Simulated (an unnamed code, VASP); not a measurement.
**Cross-check of SnSe2 between VASP and the unnamed code**

Aim: how closely do two programs agree when they are given the same cell, functional and k mesh? The cell is generated by rule, not measured, and may not be a known phase. The cell is taken from a series of runs on this material, whose earlier steps may have relaxed, scaled, displaced or heated it; both programs get it as it stands.

Main program and level: unnamed code; plane waves, with VASP 6.6.1 beside it; r2SCAN.

The structure was built from a prototype and need not be the compound's stable phase.

## (1) The structure

It takes space group Pm (No. 6, monoclinic). The conventional cell has a = 6.484 Å, b = 3.970 Å, c = 6.484 Å, α = 90.00°, β = 90.00°, γ = 90.00°. Nearest to Sn lie 6 Se at 2.65 to 2.88 Å. Nearest to Sn lie 6 Se at 2.64 to 2.85 Å. Nearest to Se lie 3 Sn at 2.68 to 2.76 Å. Se has 3 Sn at 2.64 to 2.88 Å nearest. Nearest to Se lie 3 Sn at 2.67 to 2.78 Å. Nearest to Se lie 3 Sn at 2.65 to 2.85 Å. Farther neighbours and most contacts between anions are not listed.

As a file:

```cif
data_structure
_symmetry_space_group_name_H-M 'Pm'
_symmetry_Int_Tables_number 6
_cell_length_a 6.4844
_cell_length_b 3.9703
_cell_length_c 6.4844
_cell_angle_alpha 90.000
_cell_angle_beta 90.000
_cell_angle_gamma 90.000
_cell_volume 166.94
loop_
_atom_site_label
_atom_site_type_symbol
_atom_site_symmetry_multiplicity
_atom_site_Wyckoff_symbol
_atom_site_fract_x
_atom_site_fract_y
_atom_site_fract_z
_atom_site_occupancy
Sn1 Sn 1 a 0.00908 0.00000 0.00534 1
Sn2 Sn 1 b 0.50735 0.50000 0.49955 1
Se1 Se 1 a 0.30294 0.00000 0.31236 1
Se2 Se 1 a 0.68903 0.00000 0.69846 1
Se3 Se 1 b 0.79862 0.50000 0.18395 1
Se4 Se 1 b 0.18471 0.50000 0.79786 1
```

## (2) the unnamed code: single point, r2SCAN

The unnamed code runs on its default PAW (the set named soft_2) files.

A single point takes one fixed geometry, so differences don't come from the geometry; what else differs is listed under the comparison.

input.yaml

```yaml
crystal:
  lattice:
    - [6.4844249796, 0.0, 0.0]
    - [0.0, 6.4844249796, 0.0]
    - [0.0, 0.0, 3.9702852424]
  atoms:
    - { symbol: Sn, position: [0.0090788141, 0.0053444714, 0.0] }
    - { symbol: Sn, position: [0.5073525632, 0.4995542468, 0.5] }
    - { symbol: Se, position: [0.3029404087, 0.3123649774, 0.0] }
    - { symbol: Se, position: [0.6890343172, 0.6984588859, 0.0] }
    - { symbol: Se, position: [0.7986157772, 0.1839531214, 0.5] }
    - { symbol: Se, position: [0.1847096856, 0.7978592129, 0.5] }
kpoints:
  mp_grid: { grid: [6, 6, 12] }
hamiltonian:
  xc: r2scan
scf:
  occupations: { method: methfessel_paxton, width: 0.2 }
output:
  forces: true
  stress: true
  eigenvalues: true
```

The run is started by

```bash
$ dft run input.yaml --threads 8 --pin off --max-ram 14336MiB --backend cpu --events-out ev --progress --plain --runs-dir out
```

Numbers of over 12 decimals in the logs are rounded to 6 here.

Log:

```text
Engine: dft, aarch64-unknown-linux-gnu
Pseudopotentials: kind: paw
Pseudopotential: Sn, paw, valence charge 14, recommended cutoff 500 eV (meta_gga), Sn.paw
Pseudopotential: Se, paw, valence charge 16, recommended cutoff 500 eV (meta_gga), Se.paw
Functional definition: r2SCAN
  parameter k0 = 0.174
  parameter k1 = 0.065
  parameter a1 = 4.9479
  exchange = r2scan_x(k0 = k0, k1 = k1, a1 = a1)
  correlation = r2scan_c
Crystal: 6 atoms, lattice volume = 166.942 Å³
Basis set: ecut = 500 eV, 4235 PW (Γ), exchange–correlation on 192×192×120 points (64 copies of the dense FFT grid, shifted against one another)
Bands: 56, of which v1, the nominal top of the filled ones, is band 46 counted from 1 (45 counted from 0)
Symmetry: 2 space group operations
Space group: Pm (ITA 6), of the structure as read, at distance tolerance 5.5e-5 Å
k-points: 140 of 432 (time reversal used)
Non-local potential: Sn, projectors of the file, l = 0: 2, l = 1: 2, l = 2: 2, l = 3: 2
Non-local potential: Se, projectors of the file, l = 0: 2, l = 1: 2, l = 2: 3, l = 3: 1
PAW form: soft (Blöchl's): semilocal exchange-correlation on the pseudo side does not see the compensation charge
PAW frozen core: Sn, regenerated for the run's functional (the file was generated under x = pbe(κ = 0.804, μ = 0.219515), c = pbe(β = 0.066725))
PAW frozen core: Se, regenerated for the run's functional (the file was generated under x = pbe(κ = 0.804, μ = 0.219515), c = pbe(β = 0.066725))
PAW one-centre angular grid: Sn, 590 points (default); XC on 249 of its mesh's 2787 points in the sphere
PAW one-centre angular grid: Se, 590 points (default); XC on 160 Gauss nodes
Initial density: superposition of atomic densities (neutral atoms: chi_scale 0, normalization atom), corrected by the library's trained network
Initial wavefunctions: pseudopotential atomic-orbital guess
Functional: x = r2scan, c = r2scan; τ floored in thin density (d = 2e-4 eV/Å³)
SCF iter   1: F=—  HF=-33991.091116 eV  |F-HF|=—  |Δ(HF+E_count)|=         —  Δρ=6.97e-3  dr2=1.08e-1  dr2_τ=1.57e-2  ethr=1.77e-3  ⟨swp⟩=7.1  Hψ=30650  notcnv=0  defer=1
preconditioner: auto → Kerker (q_TF=auto, 2.470 Å⁻¹)  [metal: Δε(μ)=0.063 eV  Ē_g=10.486 eV  σ=0.200 eV  W_gap=0.26  n_scr=38 (ndim 8)  ℏωp=16.3 eV  f_vac=0.108  D(μ)=0.71/eV (n_scr^D=0)]
SCF iter   2: F=—  HF=-33991.106692 eV  |F-HF|=—  |Δ(HF+E_count)|=   1.56e-2  S|Δr|=    0.00e0  Δρ=4.10e-3  dr2=4.44e-2  dr2_τ=2.57e-4  ethr=1.18e-4  ⟨swp⟩=3.0  Hψ=15905  notcnv=0  defer=40
SCF iter   3: F=—  HF=-33991.099451 eV  |F-HF|=—  |Δ(HF+E_count)|=   7.24e-3  S|Δr|=    0.00e0  Δρ=1.26e-3  dr2=6.25e-3  dr2_τ=3.55e-5  ethr=4.83e-5  ⟨swp⟩=2.2  Hψ=8826  notcnv=0  defer=40
SCF iter   4: F=—  HF=-33991.098087 eV  |F-HF|=—  |Δ(HF+E_count)|=   1.36e-3  S|Δr|=    0.00e0  Δρ=5.22e-4  dr2=1.05e-3  dr2_τ=6.87e-6  ethr=6.80e-6  ⟨swp⟩=3.0  Hψ=14229  notcnv=0  defer=40
SCF iter   5: F=—  HF=-33991.098022 eV  |F-HF|=—  |Δ(HF+E_count)|=   6.47e-5  S|Δr|=    0.00e0  Δρ=2.10e-4  dr2=2.48e-4  dr2_τ=1.35e-6  ethr=1.15e-6  ⟨swp⟩=2.0  Hψ=9041  notcnv=0  defer=40
SCF iter   6: F=—  HF=-33991.098032 eV  |F-HF|=—  |Δ(HF+E_count)|=   1.05e-5  S|Δr|=    0.00e0  Δρ=1.24e-4  dr2=3.74e-5  dr2_τ=6.35e-7  ethr=2.70e-7  ⟨swp⟩=2.0  Hψ=11010  notcnv=0  defer=40
SCF iter   7: F=—  HF=-33991.098062 eV  |F-HF|=—  |Δ(HF+E_count)|=   2.93e-5  S|Δr|=    0.00e0  Δρ=5.29e-5  dr2=5.86e-6  dr2_τ=7.65e-8  ethr=4.07e-8  ⟨swp⟩=2.0  Hψ=11027  notcnv=0  defer=61
SCF iter   8: F=—  HF=-33991.098065 eV  |F-HF|=—  |Δ(HF+E_count)|=   3.29e-6  S|Δr|=    0.00e0  Δρ=1.25e-5  dr2=4.16e-7  dr2_τ=1.75e-8  ethr=6.37e-9  ⟨swp⟩=2.0  Hψ=13250  notcnv=0  defer=61
SCF iter   9: F=—  HF=-33991.098065 eV  |F-HF|=—  |Δ(HF+E_count)|=   1.47e-7  S|Δr|=    0.00e0  Δρ=7.23e-6  dr2=1.15e-7  dr2_τ=2.51e-9  ethr=1.09e-10  ⟨swp⟩=10.9  Hψ=36960  notcnv=0
SCF iter  10: F=-33991.098065 eV  HF=-33991.098065 eV  |F-HF|=5.13e-9  |Δ(HF+E_count)|=   5.78e-8  S|Δr|=    0.00e0  Δρ=2.16e-6  dr2=1.40e-8  dr2_τ=1.20e-10  ethr=1.09e-10  ⟨swp⟩=4.7  Hψ=25393  notcnv=0
SCF 1 converged in 10 iterations: F = -33991.098065 eV  dr2 = 1.40e-8
  greatest PAW one-centre occupation: 1.000 electrons in one spin orbital (limit 2), on the Se atom at site 2 (counted from 0), in its partial waves of l = 2
SCF converged after 10 iterations
Stability not checked: this state was not tested for a lower state beside it, because cold or Methfessel-Paxton smearing, or corrected tetrahedra, fill the levels in a way that the test cannot read (fill_not_monotonic; see scf.lower_state_search)
Free energy (F): -33991.098065 eV
Harris-Foulkes:  -33991.098065 eV  (|F-HF|=5.13e-9)
Internal energy: -33991.100817 eV  (E = F + TS)
E sigma→0 (E₀):  -33991.098753 eV
Entropy (-TS):   0.002752 eV (0.459 meV/atom)
Fermi energy:    7.201654 eV
--- Per-component energies (eV) ---
  E_band       = -1893.083694
  E_kinetic    = 847.103020
  E_local      = -12452.225234  (includes V_loc(G=0)·N_el)
  E_nonlocal   = -2444.727967
  E_hartree    = 6332.130193
  E_xc         = -1138.424741
  E_vxc        = -626.343976  (∫ρ·V_xc dr)
  E_paw        = -16027.988844  (= ΣΔE_a)
  E_vpaw       = 85.434743  (= ΣTr[D̂ρ^β])
  E_aug_tail   = -0.000839  (compensation charges beyond the density's cutoff)
  E_vtau       = 33.421752  (kinetic-family band-sum trace: ∫τ·v_τ [+ j·A + Jᵃ·Aᵃ] dr)
  E_ewald      = -9101.377964
  E_core_change = -5.588441  (= ΣΔE_core)
  E_smearing   = 0.002752  (= −TS)
  E_closure    = -0.000000  (closes the sum)
  Σ components = -33991.098065   (vs F -33991.098065, Δ=0.00e0)
--- Forces (eV/Å), atoms counted from 1 ---
  atom   1  Sn     0.07890487     0.04070149     0.00000000
  atom   2  Sn     0.06753436    -0.00457964     0.00000000
  atom   3  Se    -0.01330335     0.04760998     0.00000000
  atom   4  Se    -0.03535886     0.02061231     0.00000000
  atom   5  Se    -0.03781923    -0.06565733     0.00000000
  atom   6  Se    -0.05995622    -0.03868661     0.00000000
  max |Σ_I F_I| component: 1.57e-6 eV/Å
--- Stress (GPa, compression-positive) ---
       -0.009976       0.126209       0.000000
        0.126209      -0.021336       0.000000
        0.000000       0.000000      -0.074235
  P = ⅓ Tr σ = -0.0352 GPa (-0.352 kbar)
--- Band table (eV; the first three rows and the last of 140) ---
  k-point 0: bands = [... 42 lower, 6.0952, 6.1070, 6.7382, 6.7509, 7.4634, 8.7810, 10.0701, 10.0744, ... 6 higher]
  k-point 1: bands = [... 42 lower, 5.7037, 6.6966, 6.7902, 6.8056, 7.4110, 9.0768, 10.4325, 10.4391, ... 6 higher]
  k-point 2: bands = [... 42 lower, 4.9502, 6.7428, 6.7554, 7.2492, 7.4099, 9.6624, 10.9644, 11.1796, ... 6 higher]
  k-point 139: bands = [... 42 lower, 6.1313, 6.1388, 6.4178, 6.4179, 7.6793, 7.6844, 11.9060, 11.9384, ... 6 higher]
```

It took 30 s on 8 threads of Arm Neoverse V2, shared host; peak memory 1.7 GiB.

In the SCF lines HF is the Harris–Foulkes energy and dr2 the Hartree energy of the density residual, in eV; the loop may stop once dr2 is under the threshold and the program's other checks hold. Hψ counts applications of the Hamiltonian.

The run ends at a pressure of -0.04 GPa, with forces up to 0.089 eV/Å.

## (3) VASP: single point, r2SCAN

The same cell, functional, mesh and smearing now go to VASP, with its own data sets.

Lines of VASP's logs that name or quote its potential files are left out.

INCAR

```
SYSTEM = SnSe2
PREC = Accurate
ENCUT = 550
EDIFF = 1E-06
NELM = 120
ISMEAR = 1
SIGMA = 0.2
LREAL = .FALSE.
ALGO = Normal
METAGGA = R2SCAN
LASPH = .TRUE.
NBANDS = 32
LORBIT = 11
LWAVE = .FALSE.
LCHARG = .FALSE.
ISIF = 2
GGA_COMPAT = .FALSE.
LMIXTAU = .TRUE.
KPAR = 2
```

POSCAR

```
SnSe2
1.0
    6.4844249796      0.0000000000      0.0000000000
    0.0000000000      6.4844249796      0.0000000000
    0.0000000000      0.0000000000      3.9702852424
Sn Se
2 4
Direct
    0.0090788141      0.0053444714      0.0000000000
    0.5073525632      0.4995542468      0.5000000000
    0.3029404087      0.3123649774      0.0000000000
    0.6890343172      0.6984588859      0.0000000000
    0.7986157772      0.1839531214      0.5000000000
    0.1847096856      0.7978592129      0.5000000000
```

KPOINTS

```
Automatic mesh
0
Gamma
6 6 12
0 0 0
```

Potentials, in the order of the species: Sn_d and Se (PBE family, release 64).

The run is started by

```bash
$ mpirun -np 2 vasp_std
```

Log:

```text
[banner, memory and clock lines left out]
running    2 mpi-ranks, on    1 nodes
 distrk:  each k-point on    1 cores,    2 groups
 distr:  one band on    1 cores,    1 groups

 POSCAR found type information on POSCAR SnSe
 POSCAR found :  2 types and       6 ions
|                                                                             |
|               ----> ADVICE to this user running VASP <----                  |
|                                                                             |
|     You enforced a specific xc type in the INCAR file but a different       |
|     [... a line on the potential file left out ...]
|     I HOPE YOU KNOW WHAT YOU ARE DOING!                                     |
|                                                                             |

 LDA part: xc-table for (None), standard interpolation
 POSCAR, INCAR and KPOINTS ok, starting setup
 FFT: planning ... GRIDC
 FFT: planning ... GRID_SOFT
 FFT: planning ... GRID
 WAVECAR not read
 entering main loop
       N       E                     dE             d eps       ncg     rms          rms(c)
DAV:   1     0.433751799746E+03    0.43375E+03   -0.24870E+04  9128   0.195E+03
DAV:   2    -0.369336133655E+02   -0.47069E+03   -0.45854E+03  9192   0.517E+02
DAV:   3    -0.113318280413E+03   -0.76385E+02   -0.74528E+02 10856   0.178E+02
DAV:   4    -0.117279132688E+03   -0.39609E+01   -0.39312E+01 10632   0.437E+01
DAV:   5    -0.117395596037E+03   -0.11646E+00   -0.11641E+00 13352   0.779E+00    0.786E+00
DAV:   6    -0.112126232731E+03    0.52694E+01   -0.36342E+00 12560   0.234E+01    0.528E+00
DAV:   7    -0.106174716649E+03    0.59515E+01   -0.17888E+00 10680   0.710E+00    0.178E+00
DAV:   8    -0.107880454331E+03   -0.17057E+01   -0.14128E+00  9944   0.734E+00    0.107E+00
DAV:   9    -0.107874901771E+03    0.55526E-02   -0.23848E-01 10024   0.304E+00    0.650E-01
DAV:  10    -0.107913707778E+03   -0.38806E-01   -0.33965E-02 10592   0.145E+00    0.340E-01
DAV:  11    -0.108015158334E+03   -0.10145E+00   -0.16261E-01  9168   0.279E+00    0.196E-01
DAV:  12    -0.108020452187E+03   -0.52939E-02   -0.98639E-03 11064   0.585E-01    0.214E-01
DAV:  13    -0.108024043453E+03   -0.35913E-02   -0.54472E-04 10168   0.175E-01    0.158E-01
DAV:  14    -0.108029197438E+03   -0.51540E-02   -0.20409E-03  9832   0.372E-01    0.114E-01
DAV:  15    -0.108032668893E+03   -0.34715E-02   -0.67976E-03  9480   0.668E-01    0.195E-01
DAV:  16    -0.108032300770E+03    0.36812E-03   -0.46882E-04 10856   0.178E-01    0.143E-01
DAV:  17    -0.108032589888E+03   -0.28912E-03   -0.54606E-04 10528   0.180E-01    0.246E-02
DAV:  18    -0.108032718399E+03   -0.12851E-03   -0.10819E-04 10680   0.680E-02    0.585E-03
DAV:  19    -0.108032730690E+03   -0.12291E-04   -0.25557E-05 10176   0.403E-02    0.255E-02
DAV:  20    -0.108032731690E+03   -0.99996E-06   -0.11344E-05  9520   0.285E-02    0.511E-03
DAV:  21    -0.108032731976E+03   -0.28647E-06   -0.29085E-06  8560   0.127E-02
   1 F= -.10803273E+03 E0= -.10803366E+03  d E =0.277397E-02
```

OUTCAR, selected parts (step 3):

```text
ion  position               nearest neighbor table
   1  0.009  0.005  0.000-   6 2.65   6 2.65   5 2.67   5 2.67   3 2.76   4 2.88
   2  0.507  0.500  0.500-   4 2.64   4 2.64   3 2.68   3 2.68   5 2.78   6 2.85
   3  0.303  0.312  0.000-   2 2.68   2 2.68   1 2.76
   4  0.689  0.698  0.000-   2 2.64   2 2.64   1 2.88
   5  0.799  0.184  0.500-   1 2.67   1 2.67   2 2.78
   6  0.185  0.798  0.500-   1 2.65   1 2.65   2 2.85

  LATTYP: Found a simple tetragonal cell.
 ALAT       =     6.4844249796
 C/A-ratio  =     0.6122802338

 Subroutine GETGRP returns: Found  2 space group operations
 (whereof  2 operations were pure point group operations)

The static configuration has the point symmetry C_1h.

 Found    140 irreducible k-points:

   k-points           NKPTS =    140   k-points in BZ     NKDIM =    140   number of bands    NBANDS=     32

   dimension x,y,z NGX =    50 NGY =   50 NGZ =   30
   dimension x,y,z NGXF=   100 NGYF=  100 NGZF=   60

   ENCUT  =  550.0 eV  40.42 Ry    6.36 a.u.  12.40 12.40  7.59*2*pi/ulx,y,z

   NELECT =      52.0000    total number of electrons

 k-points in reciprocal lattice and weights: Automatic mesh
   0.00000000  0.00000000  0.00000000       0.002
   0.16666667  0.00000000  0.00000000       0.005
   0.00000000  0.16666667  0.00000000       0.005
   0.33333333  0.00000000  0.00000000       0.005
   0.00000000  0.33333333  0.00000000       0.005
   0.50000000  0.00000000  0.00000000       0.002
   0.00000000  0.50000000  0.00000000       0.002
   0.16666667  0.16666667  0.00000000       0.005
  -0.16666667  0.16666667  0.00000000       0.005
[...]
-0.33333333  0.50000000  0.50000000       0.005
   0.50000000  0.50000000  0.50000000       0.002

 average (electrostatic) potential at core
       1-109.4726       2-109.4740       3 -58.6509       4 -58.6018       5 -58.6391
       6 -58.6121

 E-fermi :   3.5517

 k-point     1 :       0.0000    0.0000    0.0000
  band No.  band energies     occupation
    ...
     22       2.3532      2.00000
     23       2.4419      2.00000
     24       2.4537      2.00000
     25       3.0877      2.00498
     26       3.1002      2.00639
     27       3.8147     -0.06870
     28       5.1291     -0.00000
     29       6.4200     -0.00000
     30       6.4241     -0.00000
     31       7.4153     -0.00000
    ...

 k-point     2 :       0.1667    0.0000    0.0000
  band No.  band energies     occupation
    ...
     22       1.9725      2.00000
     23       2.4699      2.00000
     24       2.5059      2.00000
     25       3.0786      2.00414
     26       3.2393      2.04967
     27       3.6675      0.17926
     28       5.0834     -0.00000
     29       6.4697     -0.00000
     30       6.6005     -0.00000
     31       7.5457     -0.00000
    ...

 k-point     3 :       0.0000    0.1667    0.0000
  band No.  band energies     occupation
    ...
     22       1.9713      2.00000
     23       2.4537      2.00000
     24       2.5203      2.00000
     25       3.0656      2.00315
     26       3.2495      2.05432
     27       3.6660      0.18647
     28       5.0896     -0.00000
     29       6.4371     -0.00000
     30       6.6311     -0.00000
     31       7.5451     -0.00000
    ...

  Total       -0.0095867     -0.0185749     -0.0343008      0.1314494      0.0000000      0.0000000
  in kB       -0.0920062     -0.1782674     -0.3291926      1.2615501      0.0000000      0.0000000
  external PRESSURE =      -0.1998221 kB  Pullay stress =       0.0000000 kB

  energy-cutoff  :      550.00
  volume of cell :      166.94
      direct lattice vectors                 reciprocal lattice vectors
     6.484424980  0.000000000  0.000000000     0.154215679  0.000000000  0.000000000
     0.000000000  6.484424980  0.000000000     0.000000000  0.154215679  0.000000000
     0.000000000  0.000000000  3.970285242     0.000000000  0.000000000  0.251871072

 POSITION                                       TOTAL-FORCE (eV/Angst)
 -----------------------------------------------------------------------------------
      0.05887      0.03466      0.00000         0.077761      0.040122      0.000000
      3.28989      3.23932      1.98514         0.064695     -0.005152      0.000000
      1.96439      2.02551      0.00000        -0.015242      0.045319      0.000000
      4.46799      4.52910      0.00000        -0.031094      0.024560      0.000000
      5.17856      1.19283      1.98514        -0.039961     -0.062913      0.000000
      1.19774      5.17366      1.98514        -0.056158     -0.041936      0.000000
 -----------------------------------------------------------------------------------
    total drift:                               -0.002992     -0.000881     -0.000004

  FREE ENERGIE OF THE ION-ELECTRON SYSTEM (eV)
  ---------------------------------------------------
  free  energy   TOTEN  =      -108.0327319761 eV

  energy  without entropy=     -108.0355059495  energy(sigma->0) =     -108.03365663

 total charge
# of ion       s       p       d       tot
------------------------------------------
    1        1.052   0.987  10.090  12.129
    2        1.052   0.988  10.091  12.130
    3        1.470   2.377   0.023   3.870
    4        1.472   2.370   0.024   3.866
    5        1.470   2.373   0.023   3.867
    6        1.472   2.370   0.023   3.865
--------------------------------------------------
tot          7.988  11.465  20.274  39.727

[... 3 further parts left out ...]
```

The run ends at a pressure of -0.02 GPa, with forces up to 0.088 eV/Å.

## (4) Side by side

Known differences besides the potentials themselves: VASP keeps PBE cores, the unnamed code makes them for the functional; the data sets hold 92 valence electrons in the unnamed code (on its default PAW (the set named soft_2) files) and 52 in VASP; the cutoff is 500 eV in the unnamed code and 550 eV in VASP. Total energies have different zeros and are not compared.

Compared:

```tsv
quantity	unnamed code	VASP	difference
pressure (GPa)	-0.04	-0.02	-0.02
```

Forces (eV/Å; atoms numbered as in POSCAR):

```tsv
atom	unnamed code x, y, z	VASP x, y, z
Sn1	0.079, 0.041, 0.000	0.078, 0.040, 0.000
Sn2	0.068, -0.005, 0.000	0.065, -0.005, 0.000
Se3	-0.013, 0.048, 0.000	-0.015, 0.045, 0.000
Se4	-0.035, 0.021, 0.000	-0.031, 0.025, 0.000
Se5	-0.038, -0.066, 0.000	-0.040, -0.063, 0.000
Se6	-0.060, -0.039, 0.000	-0.056, -0.042, 0.000
```

The forces differ by 2.2 meV/Å r.m.s., which is 5.9 % of the r.m.s. force of 0.038 eV/Å (both taken over all components).

## (5) Outcome

* r.m.s. force difference (single point, r2SCAN): 2.2 meV/Å

What this shows: The r.m.s. force difference is 2.2 meV/Å (single point, r2SCAN), within the 12 meV/Å picked in this series as the mark of a large difference. The data sets hold unlike numbers of valence electrons (92 in the unnamed code and 52 in VASP), so part of the differences may come from the potentials. Such differences can come from data sets, numerical settings and the points named under the comparisons, not from the functional's error against experiment.

[Lines on the potential files, build, host, timing and source positions are cut from VASP's logs without a mark.]

[Logs are printed without paths, hosts, clocks, repeated set-up lines and the standing remarks that a program may print on its own settings, such as how far it seeks lower states.]

[Hosts, paths, dates, database ids (printed as entryN), source tags and the programs' standing remarks are cut or masked in the printed files.]

[VASP runs that did not converge can be left out without a line of their own.]
